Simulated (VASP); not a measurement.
A convergence study with VASP on TiO2 (rutile): a few settings are varied, all else stays as given below, so the limit is that of these other settings. The cell's lengths are 1 % over those of the tabulated start and one atom is moved, so it is off equilibrium.

```yaml
crystal:
  lattice:
    - [4.63590, 0.00000, 0.00000]
    - [0.00000, 4.63590, 0.00000]
    - [0.00000, 0.00000, 2.98960]
  atoms:
    - { symbol: Ti, position: [0.00000, 0.00000, 0.00000] }
    - { symbol: Ti, position: [0.50000, 0.50000, 0.50000] }
    - { symbol: O, position: [0.30500, 0.30500, 0.00000] }
    - { symbol: O, position: [0.80500, 0.19500, 0.50000] }
    - { symbol: O, position: [0.19500, 0.80500, 0.50000] }
    - { symbol: O, position: [0.70807, 0.69500, 0.00000] }
```

Method: PBE GGA, VASP's PBE PAW potentials (set 64) (plane waves; VASP). The last row used: 900 eV cut-off, 4×4×6 Γ-centred mesh, Gaussian smearing of 0.050 eV, potentials Ti_sv O_h.

Gaps are read on the run's mesh, which can miss a band edge. Energies of different potentials or hybrids have different zeros.

```json
[
 {"setting": "ENCUT = 300, POTCAR Ti_sv O", "E (eV/atom)": "-9.0397", "pressure (GPa)": "-48.83", "largest force (eV/Å)": "0.791", "gap on the mesh (eV)": "1.692", "plane waves": "784"},
 {"setting": "ENCUT = 400, POTCAR Ti_sv O", "E (eV/atom)": "[?]", "pressure (GPa)": "[?]", "largest force (eV/Å)": "0.734", "gap on the mesh (eV)": "[?]", "plane waves": "1181"},
 {"setting": "ENCUT = 520, POTCAR Ti_sv O", "E (eV/atom)": "-8.9420", "pressure (GPa)": "-1.38", "largest force (eV/Å)": "0.736", "gap on the mesh (eV)": "1.706", "plane waves": "1751"},
 {"setting": "ENCUT = 900, POTCAR Ti_sv O", "E (eV/atom)": "-8.9465", "pressure (GPa)": "-1.25", "largest force (eV/Å)": "0.736", "gap on the mesh (eV)": "1.708", "plane waves": "4011"},
 {"setting": "ENCUT = 300, POTCAR Ti O", "E (eV/atom)": "-8.8904", "pressure (GPa)": "-46.39", "largest force (eV/Å)": "0.767", "gap on the mesh (eV)": "1.548", "plane waves": "784"},
 {"setting": "ENCUT = 400, POTCAR Ti O", "E (eV/atom)": "-8.8128", "pressure (GPa)": "-5.86", "largest force (eV/Å)": "0.733", "gap on the mesh (eV)": "1.565", "plane waves": "1181"},
 {"setting": "ENCUT = 520, POTCAR Ti O", "E (eV/atom)": "-8.7994", "pressure (GPa)": "0.23", "largest force (eV/Å)": "0.731", "gap on the mesh (eV)": "1.560", "plane waves": "1751"},
 {"setting": "ENCUT = 700, POTCAR Ti O", "E (eV/atom)": "-8.8032", "pressure (GPa)": "-0.05", "largest force (eV/Å)": "0.733", "gap on the mesh (eV)": "1.561", "plane waves": "2724"},
 {"setting": "ENCUT = 900, POTCAR Ti O", "E (eV/atom)": "-8.8040", "pressure (GPa)": "0.32", "largest force (eV/Å)": "0.734", "gap on the mesh (eV)": "1.562", "plane waves": "4011"},
 {"setting": "ENCUT = 300, POTCAR Ti_pv O", "E (eV/atom)": "-9.0051", "pressure (GPa)": "-47.71", "largest force (eV/Å)": "0.766", "gap on the mesh (eV)": "1.669", "plane waves": "784"},
 {"setting": "ENCUT = 400, POTCAR Ti_pv O", "E (eV/atom)": "-8.9191", "pressure (GPa)": "-6.95", "largest force (eV/Å)": "0.723", "gap on the mesh (eV)": "1.684", "plane waves": "1181"},
 {"setting": "ENCUT = 520, POTCAR Ti_pv O", "E (eV/atom)": "[?]", "pressure (GPa)": "[?]", "largest force (eV/Å)": "[?]", "gap on the mesh (eV)": "[?]", "plane waves": "1751"},
 {"setting": "ENCUT = 700, POTCAR Ti_pv O", "E (eV/atom)": "-8.9098", "pressure (GPa)": "-1.10", "largest force (eV/Å)": "0.723", "gap on the mesh (eV)": "1.679", "plane waves": "2724"},
 {"setting": "ENCUT = 900, POTCAR Ti_pv O", "E (eV/atom)": "-8.9105", "pressure (GPa)": "-0.76", "largest force (eV/Å)": "0.724", "gap on the mesh (eV)": "1.680", "plane waves": "4011"},
 {"setting": "ENCUT = 300, POTCAR Ti_sv O_s", "E (eV/atom)": "-8.9356", "pressure (GPa)": "-2.68", "largest force (eV/Å)": "0.733", "gap on the mesh (eV)": "1.702", "plane waves": "784"},
 {"setting": "ENCUT = 400, POTCAR Ti_sv O_s", "E (eV/atom)": "-8.9355", "pressure (GPa)": "-1.61", "largest force (eV/Å)": "0.733", "gap on the mesh (eV)": "1.700", "plane waves": "1181"},
 {"setting": "ENCUT = 520, POTCAR Ti_sv O_s", "E (eV/atom)": "-8.9404", "pressure (GPa)": "-1.33", "largest force (eV/Å)": "0.732", "gap on the mesh (eV)": "1.700", "plane waves": "1751"},
 {"setting": "ENCUT = 700, POTCAR Ti_sv O_s", "E (eV/atom)": "-8.9409", "pressure (GPa)": "-1.09", "largest force (eV/Å)": "0.732", "gap on the mesh (eV)": "1.700", "plane waves": "2724"},
 {"setting": "ENCUT = 900, POTCAR Ti_sv O_s", "E (eV/atom)": "-8.9413", "pressure (GPa)": "-1.07", "largest force (eV/Å)": "0.732", "gap on the mesh (eV)": "1.700", "plane waves": "4011"},
 {"setting": "ENCUT = 300, POTCAR Ti_sv O_h", "E (eV/atom)": "-7.9969", "pressure (GPa)": "-254.30", "largest force (eV/Å)": "0.729", "gap on the mesh (eV)": "1.176", "plane waves": "784"},
 {"setting": "ENCUT = 400, POTCAR Ti_sv O_h", "E (eV/atom)": "-8.3106", "pressure (GPa)": "-164.37", "largest force (eV/Å)": "0.629", "gap on the mesh (eV)": "1.623", "plane waves": "1181"},
 {"setting": "ENCUT = 520, POTCAR Ti_sv O_h", "E (eV/atom)": "-8.7750", "pressure (GPa)": "-71.80", "largest force (eV/Å)": "0.741", "gap on the mesh (eV)": "1.649", "plane waves": "1751"},
 {"setting": "ENCUT = 700, POTCAR Ti_sv O_h", "E (eV/atom)": "-8.9346", "pressure (GPa)": "-14.04", "largest force (eV/Å)": "0.736", "gap on the mesh (eV)": "1.702", "plane waves": "2724"},
 {"setting": "ENCUT = 900, POTCAR Ti_sv O_h", "E (eV/atom)": "-8.9477", "pressure (GPa)": "-1.91", "largest force (eV/Å)": "0.736", "gap on the mesh (eV)": "1.713", "plane waves": "4011"}
]
```

Problem. Complete the blanks.

Solution. 
- ENCUT = 520, POTCAR Ti_pv O, E (eV/atom): -8.9060
- ENCUT = 520, POTCAR Ti_pv O, pressure (GPa): -0.85
- ENCUT = 520, POTCAR Ti_pv O, largest force (eV/Å): 0.722
- ENCUT = 520, POTCAR Ti_pv O, gap on the mesh (eV): 1.678
- ENCUT = 400, POTCAR Ti_sv O, E (eV/atom): -8.9517
- ENCUT = 400, POTCAR Ti_sv O, pressure (GPa): -7.92
- ENCUT = 400, POTCAR Ti_sv O, gap on the mesh (eV): 1.712

Left out are rungs that failed or repeat a setting and relaxations that didn't move; long series are thinned to 24 rows.

The compound is TiO2 in the rutile structure. The cell was not relaxed at this level, it is distorted from the ideal structure.
